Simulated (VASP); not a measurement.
Calculation: PBEsol GGA, VASP's PBE PAW potentials (set 64) (plane waves; VASP 6.6.1).

Gaps are without spin-orbit coupling.

### Question
Order these relaxed crystals by band gap, smallest first: Cd2TeSe, R3m (160); GaN, P6_3mc (186); BN, P6_3mc (186); MgTe, P6_3mc (186).

### Answer
Cd2TeSe, R3m (160) (0.17 eV), GaN, P6_3mc (186) (1.91 eV), MgTe, P6_3mc (186) (2.36 eV), BN, P6_3mc (186) (4.95 eV)
